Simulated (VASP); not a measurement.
# LaSi2Os2 in VASP: further runs

LaSi2Os2 is run at these levels: PBEsol; tasks: single point.

Program: VASP 6.6.1. These are calculated values, not measurements. Logs are shortened: lines on timing, memory, paths and dates and some standing lists are left out, and cuts for length are marked.

## 1. The cell of the first run

The cell holds a disordered packing, 15 atoms: a = 6.566 Å, b = 6.566 Å, c = 6.566 Å, α = 90.00°, β = 90.00°, γ = 90.00°.

## 2. Single point, PBEsol

INCAR

```
PREC = Accurate ; ENCUT = 520
EDIFF = 1E-6 ; ISMEAR = 0
SIGMA = 0.1 ; LREAL = Auto
LASPH = True ; NELM = 100
ALGO = Normal ; ISIF = 2
LWAVE = False ; LCHARG = False
GGA = PS ; NBANDS = 66
```

KPOINTS

```
Automatic mesh
0
Gamma
  1 1 1
```

POSCAR

```
LaSi2Os2
1.0
    6.5659557269      0.0000000000      0.0000000000
    0.0000000000      6.5659557269      0.0000000000
    0.0000000000      0.0000000000      6.5659557269
La Os Si
3 6 6
Direct
    0.7131546716      0.5791350350      0.2328699832
    0.7595771594      0.5255804552      0.7825007072
    0.9442218708      0.0694168555     -0.0123106221
    0.3713625406      0.2772397615      0.5688984445
    0.7579808952      0.2223400615      0.3978616531
    0.3001080242      0.7562506064      0.3412278567
    0.6082244788      0.0466500252      0.8190883740
    0.1380624600      0.4550912501      0.2041597683
    0.1049007987      0.0886865560      0.3979618670
    0.3254854417      0.8981970402      0.6785091440
    0.7890581685      0.8791559432      0.5203321713
    0.4426074620      0.2105652334      0.1865798447
    0.3346269898      0.7451181829      0.9853665284
    0.1142566339      0.5139618877      0.5552414837
    0.2931577793      0.3443215419      0.8938406295
```

Potentials or basis: VASP PAW PBE potentials, release 64 (La, Os, Si).

Started as:

```
cat potpaw_PBE.64/La/POTCAR potpaw_PBE.64/Os/POTCAR potpaw_PBE.64/Si/POTCAR > POTCAR
mpirun -np 1 vasp_gam > vasp.out
```

OUTCAR:

```text
PREC = Accurate
   ENCUT = 520
   EDIFF = 1E-6
   ISMEAR = 0
   LREAL = Auto
   LASPH = True
   NELM = 100
   ISIF = 2
   GGA = PS

 ion  position               nearest neighbor table
   1  0.713  0.579  0.233-   5 2.60  11 2.77   8 2.91   2 2.99  12 3.02   6 3.04  13 3.16  14 3.41
                             2 3.64
   2  0.760  0.526  0.783-  14 2.77  11 2.90   1 2.99   5 3.22   7 3.31   4 3.34  15 3.37  13 3.41
                             3 3.50   1 3.64
   3  0.944  0.069  0.988-   7 2.47   9 2.90  15 2.98   5 3.12   8 3.17  13 3.33  10 3.41   2 3.50

   4  0.371  0.277  0.569-  15 2.24  14 2.30   9 2.42  12 2.59  10 2.61   7 2.72   5 2.80   8 3.07
                             2 3.34
   5  0.758  0.222  0.398-  11 2.40   9 2.44  12 2.49   1 2.60   4 2.80   3 3.12   7 3.15   8 3.19
                            14 3.19   2 3.22
   6  0.300  0.756  0.341-  13 2.35  10 2.41   8 2.42  14 2.45   9 2.56   1 3.04
   7  0.608  0.047  0.819-  10 2.29   3 2.47  11 2.54   4 2.72  12 2.86  13 2.89  15 2.89   5 3.15
                             2 3.31
   8  0.138  0.455  0.204-  14 2.34  15 2.39   6 2.42  12 2.57  13 2.71   9 2.73   1 2.91   4 3.07
                             3 3.17   5 3.19
   9  0.105  0.089  0.398-   4 2.42   5 2.44   6 2.56  11 2.62  10 2.66   8 2.73  12 2.74   3 2.90
                            14 2.98
  10  0.325  0.898  0.679-  13 2.25   7 2.29   6 2.41   4 2.61   9 2.66  14 2.99   3 3.41
  11  0.789  0.879  0.520-   5 2.40   7 2.54   9 2.62   1 2.77   2 2.90
  12  0.443  0.211  0.187-  15 2.33   5 2.49   8 2.57   4 2.59   9 2.74   7 2.86   1 3.02
  13  0.335  0.745  0.985-  10 2.25   6 2.35   8 2.71  15 2.71   7 2.89   1 3.16   3 3.33   2 3.41

  14  0.114  0.514  0.555-   4 2.30   8 2.34   6 2.45  15 2.75   2 2.77   9 2.98  10 2.99   5 3.19
                             1 3.41
  15  0.293  0.344  0.894-   4 2.24  12 2.33   8 2.39  13 2.71  14 2.75   7 2.89   3 2.98   2 3.37

  LATTYP: Found a simple cubic cell.
 ALAT       =     6.5659557269

  Lattice vectors:

 A1 = (   6.5659557269,   0.0000000000,   0.0000000000)
 A2 = (   0.0000000000,   6.5659557269,   0.0000000000)
 A3 = (   0.0000000000,   0.0000000000,   6.5659557269)

Analysis of symmetry for initial positions (statically):
=====================================================================
 Subroutine PRICEL returns:
 Original cell was already a primitive cell.

 Routine SETGRP: Setting up the symmetry group for a
 simple cubic supercell.

 Subroutine GETGRP returns: Found  1 space group operations
 (whereof  1 operations were pure point group operations)
 out of a pool of 48 trial point group operations.

The static configuration has the point symmetry C_1 .

Analysis of symmetry for dynamics (positions and initial velocities):
=====================================================================
 Subroutine PRICEL returns:
 Original cell was already a primitive cell.

 Routine SETGRP: Setting up the symmetry group for a
 simple cubic supercell.

 Subroutine GETGRP returns: Found  1 space group operations
 (whereof  1 operations were pure point group operations)
 out of a pool of 48 trial point group operations.

The dynamic configuration has the point symmetry C_1 .

 Subroutine INISYM returns: Found  1 space group operations
 (whereof  1 operations are pure point group operations),
 and found     1 'primitive' translations

----------------------------------------------------------------------------------------

                                     Primitive cell

  volume of cell :     283.0700

  direct lattice vectors                    reciprocal lattice vectors
     6.565955727  0.000000000  0.000000000     0.152300753  0.000000000  0.000000000
     0.000000000  6.565955727  0.000000000     0.000000000  0.152300753  0.000000000
     0.000000000  0.000000000  6.565955727     0.000000000  0.000000000  0.152300753

  length of vectors
     6.565955727  6.565955727  6.565955727     0.152300753  0.152300753  0.152300753

  position of ions in fractional coordinates (direct lattice)
     0.713154672  0.579135035  0.232869983
     0.759577159  0.525580455  0.782500707
     0.944221871  0.069416856  0.987689378
     0.371362541  0.277239761  0.568898445
     0.757980895  0.222340061  0.397861653
     0.300108024  0.756250606  0.341227857
     0.608224479  0.046650025  0.819088374
     0.138062460  0.455091250  0.204159768
     0.104900799  0.088686556  0.397961867
     0.325485442  0.898197040  0.678509144
     0.789058168  0.879155943  0.520332171
     0.442607462  0.210565233  0.186579845
     0.334626990  0.745118183  0.985366528
     0.114256634  0.513961888  0.555241484
     0.293157779  0.344321542  0.893840629

  ion indices of the primitive-cell ions
   primitive index   ion index
                 1           1
                 2           2
                 3           3
                 4           4
                 5           5
                 6           6
                 7           7
                 8           8
                 9           9
                10          10
                11          11
                12          12
                13          13
                14          14
                15          15

----------------------------------------------------------------------------------------

 KPOINTS: Automatic mesh

Automatic generation of k-mesh.
 Grid dimensions read from file:
 generate k-points for:    1    1    1

 Generating k-lattice:

  Cartesian coordinates                     Fractional coordinates (reciprocal lattice)
     0.152300753  0.000000000  0.000000000     1.000000000  0.000000000  0.000000000
     0.000000000  0.152300753  0.000000000     0.000000000  1.000000000  0.000000000
     0.000000000  0.000000000  0.152300753     0.000000000  0.000000000  1.000000000

  Length of vectors
     0.152300753  0.152300753  0.152300753

  Shift w.r.t. Gamma in fractional coordinates (k-lattice)
     0.000000000  0.000000000  0.000000000

 Subroutine IBZKPT returns following result:
 ===========================================

 Found      1 irreducible k-points:

 Following reciprocal coordinates:
            Coordinates               Weight
  0.000000  0.000000  0.000000      1.000000
   k-points           NKPTS =      1   k-points in BZ     NKDIM =      1   number of bands    NBANDS=     66
   number of dos      NEDOS =    301   number of ions     NIONS =     15
   total plane-waves  NPLWV = 125000
   dimension x,y,z NGX =    50 NGY =   50 NGZ =   50
   dimension x,y,z NGXF=   100 NGYF=  100 NGZF=  100
   ions per type =               3   6   6
   NGX,Y,Z   is equivalent  to a cutoff of  12.66, 12.66, 12.66 a.u.
   NGXF,Y,Z  is equivalent  to a cutoff of  25.32, 25.32, 25.32 a.u.
 SYSTEM =  unknown system
   PREC   = accura    normal or accurate (medium, high low for compatibility)
   ISTART =      0    job   : 0-new  1-cont  2-samecut
   ICHARG =      2    charge: 1-file 2-atom 10-const
   ISPIN  =      1    spin polarized calculation?
   LNONCOLLINEAR =      F non collinear calculations
   LSORBIT =      F    spin-orbit coupling
   LASPH  =      T    aspherical Exc in radial PAW
   ENCUT  =  520.0 eV  38.22 Ry    6.18 a.u.  12.21 12.21 12.21*2*pi/ulx,y,z
   NELM   =    100;   NELMIN=  2; NELMDL= -5     # of ELM steps
   EDIFF  = 0.1E-05   stopping-criterion for ELM
   LREAL  =      T    real-space projection
   EDIFFG = 0.1E-04   stopping-criterion for IOM
   NSW    =      0    number of steps for IOM
   IBRION =     -1    ionic relax: 0-MD 1-quasi-New 2-CG
   NFREE  =      0    steps in history (QN), initial steepest desc. (CG)
   ISIF   =      2    stress and relaxation
   ISYM   =      2    0-nonsym 1-usesym 2-fastsym
   POTIM  = 0.5000    time-step for ionic-motion
   TEBEG  =    0.0;   TEEND  =   0.0 temperature during run
   PSTRESS=    0.0 pullay stress
   NELECT =     105.0000    total number of electrons
   NUPDOWN=      -1.0000    fix difference up-down
   EMIN   =  10.00;   EMAX   =-10.00  energy-range for DOS
   EFERMI =   0.00;   METHOD = LEGACY
   ISMEAR =     0;   SIGMA  =   0.10  broadening in eV -4-tet -1-fermi 0-gaus
   EFERMI_NEDOS =   21; number of points for ismear=-14 and -15
   IALGO  =     38    algorithm
   IMIX   =      4    mixing-type and parameters
     AMIX     =   0.40;   BMIX     =  1.00
     AMIX_MAG =   1.60;   BMIX_MAG =  1.00
  volume/ion in A,a.u.               =      18.87       127.35
  Fermi-wavevector in a.u.,A,eV,Ry     =   1.176269  2.222826 18.825140  1.383609
  Thomas-Fermi vector in A             =   2.312636
   LORBIT       =      0    0 simple, 1 ext, 2 COOP (PROOUT), +10 PAW based schemes
   GGA     = PS    functional components
   LHFCALC =     F    Hartree Fock is set to
   AEXX    =    0.0000 exact exchange contribution
   IVDW    =     0    specifies the selected vdW correction
   LEPSILON=     F    determine dielectric tensor
   LRPA    =     F    only Hartree local field effects (RPA)
 non-spin polarized calculation
 Gauss-broadening in eV      SIGMA  =   0.10
  energy-cutoff  :      520.00
  volume of cell :      283.07
 maximum number of plane-waves:      3845
 NGX is ok and might be reduce to    50
   NGX = 25   NGY = 25   NGZ = 25

 number of electron     105.0000001 magnetization

 Free energy of the ion-electron system (eV)
  ---------------------------------------------------
  ext. energy  EPLUGINS =         0.00000000
  ---------------------------------------------------
  free energy    TOTEN  =      -123.43074387 eV

  energy without entropy =     -123.35574640  energy(sigma->0) =     -123.39324513

 E-fermi :   8.3010     XC(G=0): -11.4344

 val. band max:        7.9737051577   @ k =   0.0000   0.0000   0.0000
 cond. band min:       8.3139030379   @ k =   0.0000   0.0000   0.0000
 fundamental gap:      0.3401978802
 Fermi energy:         8.3009769409

 k-point     1 :       0.0000    0.0000    0.0000
  band No.  band energies     occupation
      1     -24.0235      2.00000
      2     -23.5714      2.00000
      3     -23.4414      2.00000
      4      -8.9410      2.00000
      5      -8.2123      2.00000
      6      -7.9573      2.00000
      7      -7.9331      2.00000
      8      -7.5786      2.00000
      9      -7.5168      2.00000
     10      -7.3919      2.00000
     11      -7.2931      2.00000
     12      -6.4738      2.00000
     13      -3.0942      2.00000
     14      -1.1767      2.00000
     15      -0.3249      2.00000
     16      -0.0935      2.00000
     17       0.9213      2.00000
     18       1.1858      2.00000
     19       2.1062      2.00000
     20       2.2411      2.00000
     21       2.8546      2.00000
     22       2.9879      2.00000
     23       3.3578      2.00000
     24       3.4892      2.00000
     25       3.7046      2.00000
     26       3.9432      2.00000
     27       4.0055      2.00000
     28       4.2844      2.00000
     29       4.4018      2.00000
     30       4.5001      2.00000
     31       4.6138      2.00000
     32       4.8098      2.00000
     33       5.1234      2.00000
     34       5.2321      2.00000
     35       5.3273      2.00000
     36       5.4387      2.00000
     37       5.6416      2.00000
     38       5.7571      2.00000
     39       5.8932      2.00000
     40       6.1302      2.00000
     41       6.3671      2.00000
     42       6.4813      2.00000
     43       6.5821      2.00000
     44       6.6356      2.00000
     45       6.9261      2.00000
     46       7.0841      2.00000
     47       7.2450      2.00000
     48       7.3116      2.00000
     49       7.5006      2.00000
     50       7.8397      2.00000
     51       7.8554      2.00000
     52       7.9737      2.00000
     53       8.3139      0.85495
     54       8.4040      0.14505
     55       8.8264      0.00000
     56       9.0721      0.00000
     57       9.2819      0.00000
     58       9.4190      0.00000
     59       9.5294      0.00000
     60       9.7713      0.00000
     61       9.8900      0.00000
     62       9.9932      0.00000
     63      10.3621      0.00000
     64      10.4124      0.00000
 [bands above 64 left out]

------------------------ aborting loop because EDIFF is reached ----------------------------------------

  FORCE on cell =-STRESS in cart. coord.  units (eV):
  Direction    XX          YY          ZZ          XY          YZ          ZX
  --------------------------------------------------------------------------------------
  -------------------------------------------------------------------------------------
  Total       -2.8297820      6.1314273      9.3858261      5.8201412      9.2309321      3.2091872
  in kB      -16.0165774     34.7039025     53.1238126     32.9420221     52.2471119     18.1640123
  external PRESSURE =      23.9370459 kB  Pullay stress =       0.0000000 kB

 VOLUME and BASIS-vectors are now :
 -----------------------------------------------------------------------------
  energy-cutoff  :      520.00
  volume of cell :      283.07
      direct lattice vectors                 reciprocal lattice vectors
     6.565955727  0.000000000  0.000000000     0.152300753  0.000000000  0.000000000
     0.000000000  6.565955727  0.000000000     0.000000000  0.152300753  0.000000000
     0.000000000  0.000000000  6.565955727     0.000000000  0.000000000  0.152300753

 POSITION                                       TOTAL-FORCE (eV/Angst)
 -----------------------------------------------------------------------------------
      4.68254      3.80257      1.52901         0.432472      1.739066      0.529903
      4.98735      3.45094      5.13786        -2.209538      0.295031     -0.069075
      6.19972      0.45579      6.48512         0.097701     -0.466338      0.457767
      2.43835      1.82034      3.73536         1.468989      0.268511     -2.077597
      4.97687      1.45988      2.61234        -0.523934     -1.038578      1.228774
      1.97050      4.96551      2.24049        -0.156784      1.973989      0.991632
      3.99357      0.30630      5.37810         0.970262      0.229266     -0.618392
      0.90651      2.98811      1.34050         0.448180     -1.522907     -1.203972
      0.68877      0.58231      2.61300         0.776645     -3.609604      0.366782
      2.13712      5.89752      4.45506        -0.963513      0.040321     -2.095750
      5.18092      5.77250      3.41648        -0.230280      2.021495      0.575813
      2.90614      1.38256      1.22507         0.581973     -2.450495      1.584634
      2.19715      4.89241      6.46987        -0.593130     -0.747557     -0.024179
      0.75020      3.37465      3.64569        -0.034696      1.294777      0.722691
      1.92486      2.26080      5.86892        -0.064347      1.973024     -0.369032
 -----------------------------------------------------------------------------------
    total drift:                               -0.002903      0.006657      0.004579

  FREE ENERGIE OF THE ION-ELECTRON SYSTEM (eV)
  ---------------------------------------------------
  free  energy   TOTEN  =      -123.4307438673 eV

  energy  without entropy=     -123.3557463954  energy(sigma->0) =     -123.39324513
```

Wall time 1.8 min (1 thread of Intel Xeon Platinum 8488C (Sapphire Rapids), shared host); peak memory 0.35 GiB.

Results:

* Free energy: -123.4307 eV
* Pressure: 2.4 GPa
* Largest force: 3.710 eV/Å
* Band gap on the k mesh: zero (an odd number of electrons rules out a gap without spin polarisation)

Forces in eV/Å, atoms in the order of the input:
```
La   0.432  1.739  0.530
La  -2.210  0.295 -0.069
La   0.098 -0.466  0.458
Os   1.469  0.269 -2.078
Os  -0.524 -1.039  1.229
Os  -0.157  1.974  0.992
Os   0.970  0.229 -0.618
Os   0.448 -1.523 -1.204
Os   0.777 -3.610  0.367
Si  -0.964  0.040 -2.096
Si  -0.230  2.021  0.576
Si   0.582 -2.450  1.585
Si  -0.593 -0.748 -0.024
Si  -0.035  1.295  0.723
Si  -0.064  1.973 -0.369
```

Levels at points of the mesh, in eV from the Fermi level:
```csv
k point,band 49,band 50,band 51,band 52,band 53,band 54,band 55,band 56
"(0.00, 0.00, 0.00)",-0.80,-0.46,-0.45,-0.33,0.01,0.10,0.53,0.77
```

Caveat: the k points lie up to 0.96 Å⁻¹ apart, too coarse for converged energies and pressures of a metal; the PAW data sets were made with another functional, which shifts forces and pressure a little; spin-orbit coupling is left out, which moves the levels of the heavy elements.

## 3. Single point, PBEsol

INCAR

```
PREC = Accurate
ENCUT = 520
EDIFF = 1E-7
ISMEAR = 0
SIGMA = 0.1
LREAL = Auto
LASPH = T
NELM = 100
ALGO = Normal
ISIF = 2
LWAVE = F
LCHARG = F
GGA = PS
NBANDS = 66
```

KPOINTS is that of step 2.

POSCAR

```
LaSi2Os2
1.0
    6.5659557269      0.0000000000      0.0000000000
    0.0000000000      6.5659557269      0.0000000000
    0.0000000000      0.0000000000      6.5659557269
La Os Si
3 6 6
Direct
    0.7001507764      0.5811878969      0.2440348468
    0.6996535144      0.5412680420      0.7862250698
    0.9495618398      0.0610537166     -0.0025006261
    0.3365432379      0.3235860990      0.5719839055
    0.7347905165      0.2158031609      0.4320016945
    0.2964161016      0.7646888296      0.3244205548
    0.6280962241      0.0377134739      0.7996147428
    0.1458855405      0.4130224316      0.2104060791
    0.0819566903      0.0763276545      0.4117360994
    0.3248718220      0.9291841514      0.6472880989
    0.8354386213      0.8903984802      0.5569519735
    0.4088512186      0.1055177691      0.2602114713
    0.2979442874      0.7470784459      0.9559071461
    0.0688027789      0.5620075970      0.5456562836
    0.3030797165      0.3397228207      0.9128046623
```

Potentials or basis: VASP PAW PBE potentials, release 64 (La, Os, Si).

Started as:

```
cat potpaw_PBE.64/La/POTCAR potpaw_PBE.64/Os/POTCAR potpaw_PBE.64/Si/POTCAR > POTCAR
mpirun -np 1 vasp_gam > vasp.out
```

Run time: 2 min. Hardware: 1 thread of Intel Xeon Platinum 8488C (Sapphire Rapids), shared host; peak memory 0.35 GiB.

Results (log left out):

| Property | Result |
| --- | --- |
| Free energy | -124.7372 eV |
| Pressure | 2.9 GPa |
| Largest force | 3.161 eV/Å |
| Band gap on the k mesh | zero (an odd number of electrons rules out a gap without spin polarisation) |

Forces in eV/Å, atoms in the order of the input:
```
La   0.114  0.775  1.059
La   0.580  0.003 -0.941
La  -0.429 -0.169 -0.389
Os   1.236 -0.737 -1.289
Os  -1.029 -0.199 -0.765
Os  -1.343 -2.115 -0.553
Os  -1.661 -0.330  0.374
Os   0.431  2.105  0.031
Os   0.219  0.923  2.211
Si   0.118 -0.568  0.180
Si  -1.402 -1.507 -0.268
Si   2.668  1.616 -0.517
Si  -0.253  0.080  0.713
Si   0.618  0.190  0.512
Si   0.134 -0.068 -0.357
```

Stress tensor (GPa, compression positive):
```
 4.01  3.02 -0.46
 3.02 -0.21  4.42
-0.46  4.42  4.84
```

Levels at points of the mesh, in eV from the Fermi level:
| k point | band 50 | band 51 | band 52 | band 53 | band 54 | band 55 | band 56 | band 57 |
| --- | --- | --- | --- | --- | --- | --- | --- | --- |
| (0.00, 0.00, 0.00) | -0.65 | -0.40 | -0.15 | 0.00 | 0.18 | 0.33 | 0.83 | 0.87 |

Caveat: the k points lie up to 0.96 Å⁻¹ apart, too coarse for converged energies and pressures of a metal; the PAW data sets were made with another functional, which shifts forces and pressure a little; spin-orbit coupling is left out, which moves the levels of the heavy elements.

(Continued in part 2 of 2.)
